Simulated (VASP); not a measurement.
A periodic (110) film of InAs (zinc blende) under biaxial in-plane strain, normal axis and ions relaxed with LDA. Gaps from mBJ in VASP (PAW), over mesh and path in the film cell's folded zone.

Unless said otherwise, spin-orbit coupling is left out, though it shifts the bands of the heavy elements here.

```csv
strain (%),gap (eV)
-1,0.778
+0,0.750
+1,0.619
```

Take the slope on the side of compression and predict the gap at -2 %.

The slope is -0.028 eV per cent, which gives 0.750 + (-0.028)(-2) = 0.81 eV. The run gave 0.77 eV, -0.04 eV from the line.

The compound is InAs in the zinc blende structure.
